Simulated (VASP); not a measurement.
# GaSb2 with BEEF-vdW: from relaxation to properties

What structure does GaSb2 take at this level, and what are its properties? The steps: rough relaxation of the start cell, full relaxation (BEEF-vdW), second relaxation, density, ELF and potential (BEEF-vdW), bands along the symmetry lines (BEEF-vdW), density of states (BEEF-vdW), field gradients at the nuclei (BEEF-vdW) and self-consistent run (BEEF-vdW), changed input. The cell is invented: other elements were put on sites of a known structure type. It may not be a known or stable phase. The atoms of the start are displaced at random from the sites of a P6/mmm cell.

Method: BEEF-vdW; plane waves and PAW (Ga_d, Sb); invented cell, in VASP 6.6.1.

## 1. Set-up

Before any relaxation, the start is as follows. The structure is monoclinic, space group Cm (No. 8). That holds within 0.01 Å; VASP, at its tighter tolerance, finds 1 operation. Conventional cell: a = 7.121 Å, b = 4.111 Å, c = 4.557 Å, α = 90.00°, β = 90.00°, γ = 90.00°. Nearest to Ga lie 12 Sb at 3.25 to 3.32 Å. Nearest to Sb lie 3 Sb at 2.37 to 2.38 Å and 6 Ga at 3.25 to 3.32 Å. Sb has 3 Sb at 2.37 to 2.38 Å and 6 Ga at 3.27 to 3.32 Å nearest. Farther neighbours are not listed. That group holds within 0.01 Å; judged at 0.001 Å it is P1 (No. 1).

Structure file:

```xyz
3
Lattice="4.1114 0.0000 0.0000 -2.0557 3.5606 0.0000 0.0000 0.0000 4.5565" Properties=species:S:1:pos:R:3 pbc="T T T"
Ga    0.0092   -0.0093    0.0243
Sb   -0.0064    2.3687    2.2674
Sb    2.0431    1.1878    2.2819
```

## 2. Rough relaxation of the start cell

The start is only an estimate, so a cheap relaxation brings it near a minimum before any careful run. BEEF-vdW is fitted to surface and molecular data. LUSE_VDW switches on a nonlocal correlation term for dispersion.

INCAR reads:

```
SYSTEM = GaSb2
PREC = Normal
ENCUT = 400
EDIFF = 1E-05
NELM = 60
ISMEAR = -1
SIGMA = 0.05
LREAL = .FALSE.
ALGO = Fast
GGA = BF
LUSE_VDW = .TRUE.
ZAB_VDW = -1.8867
LASPH = .TRUE.
NBANDS = 17
LORBIT = 11
LWAVE = .FALSE.
LCHARG = .FALSE.
IBRION = 2
NSW = 40
ISIF = 3
EDIFFG = -0.04
```

POSCAR reads:

```
GaSb2
1.0
    4.1113697900      0.0000000000      0.0000000000
   -2.0556849000      3.5605506800      0.0000000000
    0.0000000000      0.0000000000      4.5565498600
Ga Sb
1 2
Direct
    0.0009470000     -0.0026050000      0.0053390000
    0.3310750000      0.6652500000      0.4976210000
    0.6637510000      0.3336100000      0.5008040000
```

KPOINTS reads:

```
Automatic mesh
0
Gamma
5 5 4
0 0 0
```

Potentials, in the order of the species: Ga_d and Sb (PBE family, release 64).

On the command line:

```console
$ mpirun -np 1 vasp_std
```

Log:

```text
[banner, memory and clock lines left out]
running    1 mpi-ranks, on    1 nodes
 distrk:  each k-point on    1 cores,    1 groups
 distr:  one band on    1 cores,    1 groups

 POSCAR found type information on POSCAR GaSb
 POSCAR found :  2 types and       3 ions

     **************************************************************************
     Initializing libbeef V0.1.3 with the BEEF-vdW functional.
     **************************************************************************

|                                                                             |
|               ----> ADVICE to this user running VASP <----                  |
|                                                                             |
|     You have switched on vdW-DFT.                                           |
|     This routine was written and supplied by Jiri Klimes. We recommend      |
|     that you carefully read and cite the following publications:            |
|       J. Klimes, D.R. Bowler, A. Michelides                                 |
|          J. Phys.: Cond Matt. 22 022201 (2010)                              |
|       J. Klimes, D.R. Bowler, A. Michelides                                 |
|          Phys. Rev. B. 83, 195131 (2011)                                    |
|     and references therein.                                                 |
|                                                                             |

|                                                                             |
|               ----> ADVICE to this user running VASP <----                  |
|                                                                             |
|     You enforced a specific xc type in the INCAR file but a different       |
|     [... a line on the potential file left out ...]
|     I HOPE YOU KNOW WHAT YOU ARE DOING!                                     |
|                                                                             |

 LDA part: xc-table for (Slater+PW92), standard interpolation
 POSCAR, INCAR and KPOINTS ok, starting setup
 FFT: planning ... GRIDC
 FFT: planning ... GRID_SOFT
 FFT: planning ... GRID
 WAVECAR not read
 entering main loop
       N       E                     dE             d eps       ncg     rms          rms(c)
DAV:   1     0.122001856568E+03    0.12200E+03   -0.91314E+03  1776   0.136E+03
DAV:   2     0.108134557808E+02   -0.11119E+03   -0.10917E+03  2089   0.288E+02
DAV:   3     0.290025486981E+01   -0.79132E+01   -0.77554E+01  2181   0.726E+01
DAV:   4     0.273969756964E+01   -0.16056E+00   -0.16017E+00  1991   0.107E+01
DAV:   5     0.273544792930E+01   -0.42496E-02   -0.42461E-02  2413   0.163E+00    0.626E+00
RMM:   6     0.286546266301E+01    0.13001E+00   -0.64905E-02  1760   0.216E+00    0.376E+00
RMM:   7     0.290093114511E+01    0.35468E-01   -0.54124E-02  1865   0.198E+00    0.642E-01
RMM:   8     0.290113068998E+01    0.19954E-03   -0.71038E-03  1998   0.759E-01    0.579E-02
RMM:   9     0.290130031936E+01    0.16963E-03   -0.98271E-04  1907   0.306E-01    0.260E-02
RMM:  10     0.290131163985E+01    0.11320E-04   -0.18547E-04  2058   0.126E-01    0.549E-03
RMM:  11     0.290130826603E+01   -0.33738E-05   -0.36794E-05  1365   0.582E-02
   1 F= 0.29013083E+01 E0= 0.29127562E+01  d E =0.290131E+01
 curvature:   0.00 expect dE= 0.000E+00 dE for cont linesearch  0.000E+00
 trial: gam= 0.00000 g(F)=  0.119E-01 g(S)=  0.282E+02 ort = 0.000E+00 (trialstep = 0.100E+01)
 search vector abs. value=  0.282E+02
 bond charge predicted
       N       E                     dE             d eps       ncg     rms          rms(c)
DAV:   1    -0.930948810937E+02   -0.95996E+02   -0.33571E+03  1991   0.118E+03    0.478E+01
RMM:   2    -0.246978367179E+02    0.68397E+02   -0.13193E+02  2050   0.103E+02    0.265E+01
RMM:   3    -0.273855175951E+01    0.21959E+02   -0.80942E+01  1903   0.779E+01    0.703E+00
RMM:   4    -0.585244097396E+00    0.21533E+01   -0.10658E+01  1852   0.288E+01    0.136E+00
RMM:   5    -0.357572575498E+00    0.22767E+00   -0.13451E+00  2059   0.963E+00    0.702E-01
RMM:   6    -0.291517926327E+00    0.66055E-01   -0.33466E-01  1913   0.490E+00    0.422E-01
RMM:   7    -0.295579236010E+00   -0.40613E-02   -0.81962E-02  2004   0.239E+00    0.299E-01
RMM:   8    -0.294821479419E+00    0.75776E-03   -0.14882E-02  2057   0.101E+00    0.137E-01
RMM:   9    -0.294767831308E+00    0.53648E-04   -0.40738E-03  1875   0.520E-01    0.337E-02
RMM:  10    -0.294845330449E+00   -0.77499E-04   -0.96396E-04  2132   0.239E-01    0.349E-02
RMM:  11    -0.294809464046E+00    0.35866E-04   -0.34058E-04  1846   0.148E-01    0.109E-02
RMM:  12    -0.294819494625E+00   -0.10031E-04   -0.13827E-04  1658   0.965E-02    0.303E-03
RMM:  13    -0.294823241703E+00   -0.37471E-05   -0.40893E-05  1202   0.419E-02
   2 F= -.29482324E+00 E0= -.27702847E+00  d E =-.319613E+01
[... from here on, the cycles between the ionic steps are left out ...]
   3 F= -.26524186E+01 E0= -.26448282E+01  d E =-.555373E+01
   4 F= -.26557913E+01 E0= -.26483585E+01  d E =-.555710E+01
   5 F= -.26855469E+01 E0= -.26783446E+01  d E =-.297556E-01
   6 F= -.27575975E+01 E0= -.27499186E+01  d E =-.101806E+00
   7 F= -.30067913E+01 E0= -.30029903E+01  d E =-.351000E+00
   8 F= -.65088022E-01 E0= -.53808624E-01  d E =0.259070E+01
   9 F= -.30813295E+01 E0= -.30762602E+01  d E =-.425538E+00
  10 F= -.30693308E+01 E0= -.30594353E+01  d E =-.413539E+00
  11 F= -.31380992E+01 E0= -.31253240E+01  d E =-.482308E+00
  12 F= -.31405111E+01 E0= -.31282511E+01  d E =-.484720E+00
  13 F= -.31574695E+01 E0= -.31475383E+01  d E =-.169584E-01
  14 F= -.31583210E+01 E0= -.31483764E+01  d E =-.178099E-01
  15 F= -.31671722E+01 E0= -.31572017E+01  d E =-.885114E-02
  16 F= -.31696541E+01 E0= -.31594881E+01  d E =-.113331E-01
  17 F= -.31698323E+01 E0= -.31595961E+01  d E =-.115113E-01
  18 F= -.31697962E+01 E0= -.31595811E+01  d E =-.114752E-01
  19 F= -.31699925E+01 E0= -.31597723E+01  d E =-.196287E-03
 ZBRENT: can't locate minimum, use default step
 trial-energy change:   -0.000196  1 .order   -0.000189   -0.000208   -0.000169
 step:   2.2252(harm=  2.9486)  dis= 0.00494  next Energy=    -3.170349 (dE=-0.552E-03)
 bond charge predicted
       N       E                     dE             d eps       ncg     rms          rms(c)
DAV:   1    -0.317074863719E+01   -0.75648E-03   -0.57357E-02  2016   0.158E+00    0.142E-01
RMM:   2    -0.317054134173E+01    0.20730E-03   -0.14414E-03  1880   0.340E-01    0.841E-02
RMM:   3    -0.317041825179E+01    0.12309E-03   -0.41946E-04  2191   0.179E-01    0.565E-03
RMM:   4    -0.317042378006E+01   -0.55283E-05   -0.66315E-05  1445   0.711E-02
  20 F= -.31704238E+01 E0= -.31602326E+01  d E =-.627581E-03
 curvature:  -1.24 expect dE=-0.193E-03 dE for cont linesearch -0.923E-04
 trial: gam=-0.15023 g(F)=  0.436E-04 g(S)=  0.113E-03 ort = 0.161E-03 (trialstep = 0.890E+00)
 search vector abs. value=  0.116E-03
 reached required accuracy - stopping structural energy minimisation
```

Run time: 9 min. Hardware: 1 MPI rank of AMD EPYC 7R43, shared host; peak memory 0.24 GiB.

Lines that name or quote the potential files are left out of all logs, and their timing lines are given in words.

From OUTCAR (step 2):

```text
ion  position               nearest neighbor table
   1  0.001  0.997  0.005-   2 3.25   3 3.27   3 3.27   2 3.27   2 3.27   3 3.29   3 3.29   3 3.30
                             2 3.30   2 3.32   3 3.32   2 3.32
   2  0.331  0.665  0.498-   3 2.37   3 2.38   3 2.38   1 3.25   1 3.27   1 3.27   1 3.30   1 3.32
                             1 3.32
   3  0.664  0.334  0.501-   2 2.37   2 2.38   2 2.38   1 3.27   1 3.27   1 3.29   1 3.29   1 3.30
                             1 3.32

  LATTYP: Found a hexagonal cell.
 ALAT       =     4.1113697900
 C/A-ratio  =     1.1082802309

 Subroutine GETGRP returns: Found  1 space group operations
 (whereof  1 operations were pure point group operations)

The static configuration has the point symmetry C_1 .

 Found     51 irreducible k-points:

   k-points           NKPTS =     51   k-points in BZ     NKDIM =     51   number of bands    NBANDS=     17

   dimension x,y,z NGX =    20 NGY =   20 NGZ =   24
   dimension x,y,z NGXF=    40 NGYF=   40 NGZF=   48

   ENCUT  =  400.0 eV  29.40 Ry    5.42 a.u.   6.70  6.70  7.43*2*pi/ulx,y,z

   NELECT =      23.0000    total number of electrons

 k-points in reciprocal lattice and weights: Automatic mesh
   0.00000000  0.00000000  0.00000000       0.010
   0.20000000  0.00000000  0.00000000       0.020
   0.00000000  0.20000000  0.00000000       0.020
  -0.20000000  0.20000000  0.00000000       0.020
   0.40000000  0.00000000  0.00000000       0.020
   0.00000000  0.40000000  0.00000000       0.020
  -0.40000000  0.40000000  0.00000000       0.020
   0.20000000  0.20000000  0.00000000       0.020
  -0.20000000  0.40000000  0.00000000       0.020
[...]
-0.20000000 -0.40000000  0.50000000       0.020
   0.40000000  0.40000000  0.50000000       0.020

 average (electrostatic) potential at core
       1 -64.4244       2 -86.9599       3 -86.9603

 E-fermi :   6.3980

 k-point     1 :       0.0000    0.0000    0.0000
  band No.  band energies     occupation
    ...
      8       1.6676      2.00000
      9       2.8928      2.00000
     10       2.9476      2.00000
     11       4.4930      2.00000
     12       4.5452      2.00000
     13       8.1829      0.00000
     14      11.8835      0.00000
     15      12.1466      0.00000
     16      13.4512      0.00000
     17      13.4631      0.00000

 k-point     2 :       0.2000    0.0000    0.0000
  band No.  band energies     occupation
    ...
      8       0.9007      2.00000
      9       2.3064      2.00000
     10       3.6100      2.00000
     11       5.6663      2.00000
     12       6.3735      1.24047
     13       8.4420      0.00000
     14      11.4445      0.00000
     15      11.5596      0.00000
     16      12.4349      0.00000
     17      12.5656      0.00000

 k-point     3 :       0.0000    0.2000    0.0000
  band No.  band energies     occupation
    ...
      8       0.8959      2.00000
      9       2.3008      2.00000
     10       3.6151      2.00000
     11       5.6714      2.00000
     12       6.3704      1.27002
     13       8.4416      0.00000
     14      11.4461      0.00000
     15      11.5634      0.00000
     16      12.4332      0.00000
     17      12.5660      0.00000

Total vdW correction in eV:      4.5979643

  Total        0.0196556     -0.0397969      0.0554808     -0.0307507      0.0025703     -0.0047117
  in kB        0.3903741     -0.7903935      1.1018884     -0.6107302      0.0510476     -0.0935769
  external PRESSURE =       0.2339564 kB  Pullay stress =       0.0000000 kB

  energy-cutoff  :      400.00
  volume of cell :       80.67
      direct lattice vectors                 reciprocal lattice vectors
     5.306796597 -0.002903840 -0.003554929     0.188497273  0.108991302  0.000055036
    -2.655920730  4.593334774  0.005100056     0.000119021  0.217775812 -0.000215508
    -0.002861707  0.003277584  3.310498711     0.000202232 -0.000218460  0.302069683

 POSITION                                       TOTAL-FORCE (eV/Angst)
 -----------------------------------------------------------------------------------
     -2.64335      4.58215      0.01393        -0.016444      0.007277     -0.001437
     -0.01110      3.05545      1.65190        -0.002070      0.006184      0.003078
      2.63404      1.53226      1.66377         0.018515     -0.013460     -0.001640
 -----------------------------------------------------------------------------------
    total drift:                                0.008237      0.000450     -0.000278

  FREE ENERGIE OF THE ION-ELECTRON SYSTEM (eV)
  ---------------------------------------------------
  free  energy   TOTEN  =        -3.1704237801 eV

  energy  without entropy=       -3.1500414371  energy(sigma->0) =       -3.16023261

Total vdW correction in eV:      4.5979574

 reached required accuracy - stopping structural energy minimisation

 total charge
# of ion       s       p       d       tot
------------------------------------------
    1        1.166   0.353   9.940  11.459
    2        1.238   1.094   0.037   2.370
    3        1.238   1.094   0.037   2.370
--------------------------------------------------
tot          3.643   2.542  10.014  16.199

[... 3 further parts left out ...]
```

CONTCAR:

```
GaSb2
   1.00000000000000
     5.3067965969754880   -0.0029038402645618   -0.0035549285552641
    -2.6559207302069927    4.5933347735801737    0.0051000560266821
    -0.0028617069550612    0.0032775844065736    3.3104987109378277
  Ga              Sb
     1     2
Direct
     0.0011512422569484    0.9975641071958240    0.0026713631562203
     0.3310168893607770    0.6650460276513833    0.4983198278516612
     0.6636048683822672    0.3336448651527901    0.5027728089921223
```

This run has no spin polarisation. Its electron count is odd, so without a moment it is a metal by construction. The k-mesh is coarse for a metal. This relaxation is a rough one on cheap settings, only to bring the start near its minimum. The PAW data sets were made with PBE, which is usual practice but a small mismatch for other functionals. After so large a change of volume the plane waves of the start cell no longer fit, so the final stress carries a basis-set error.

Relaxation path:

```csv
step,energy less that of the first step (eV),largest force (eV/Å),pressure (GPa),volume (Å³)
1,0.0000,0.3740,49.29,66.70
2,-3.1961,0.0825,-11.48,150.93
3,-5.5537,0.0322,-1.96,106.66
4,-5.5571,0.0376,-0.68,105.10
5,-5.5869,0.0267,-0.68,103.16
6,-5.6589,0.0172,-0.63,97.27
7,-5.9081,0.0915,0.06,85.15
8,-2.9664,0.4061,36.02,59.52
9,-5.9826,0.1057,0.37,82.83
10,-5.9706,0.1283,4.16,74.08
11,-6.0394,0.0986,1.86,78.95
12,-6.0418,0.1059,2.01,78.13
13,-6.0588,0.0867,1.36,78.38
14,-6.0596,0.0911,1.45,78.34
15,-6.0685,0.0689,0.63,79.60
16,-6.0710,0.0598,0.11,80.49
17,-6.0711,0.0580,-0.12,80.74
18,-6.0711,0.0618,0.11,80.66
19,-6.0713,0.0494,0.03,80.66
20,-6.0717,0.0229,0.02,80.67
```

```csv
cell as run,before,after,change
a (Å),4.111,5.307,+29.1 %
b (Å),4.111,5.306,+29.1 %
c (Å),4.557,3.311,-27.3 %
α (°),90.00,89.87,-0.1 %
β (°),90.00,90.09,+0.1 %
γ (°),120.00,120.07,+0.1 %
volume (Å³/atom),22.23,26.89,+20.9 %
```

The relaxed structure:

```
Ga Sb
1.0
     5.30680   -0.00290   -0.00355
    -2.65592    4.59333    0.00510
    -0.00286    0.00328    3.31050
Ga Sb
1 2
Direct
  0.00115 0.99756 0.00267
  0.33102 0.66505 0.49832
  0.66360 0.33364 0.50277
```

Numbers from this step:

| Quantity | Value |
| --- | --- |
| electrons | 23 |
| bands | 17 |
| irreducible k-points | 51 |
| symmetry operations | 1 |
| free energy (TOTEN) | -3.170 eV |
| energy at zero smearing | -3.160 eV |
| Fermi energy | 6.398 eV |
| pressure | 0.02340 GPa |
| metallic | yes |
| SCF cycles over all ionic steps | 159 |

It ends with a largest force of 0.023 eV/Å and a pressure of 0.02 GPa.

(Continued in part 2 of 4.)

[Lines on the potential files, build, host, timing and source positions are cut from VASP's logs without a mark.]

[Logs are printed without paths, hosts, clocks, repeated set-up lines and the standing remarks that a program may print on its own settings, such as how far it seeks lower states.]

[Hosts, paths, dates, database ids (printed as entryN), source tags and the programs' standing remarks are cut or masked in the printed files.]

[A measured line is paired with the nearest computed mode of its activity, which favours agreement.]

[In band tables of VASP the shares of atoms and orbitals are scaled to a sum of 1 inside the atoms' spheres.]
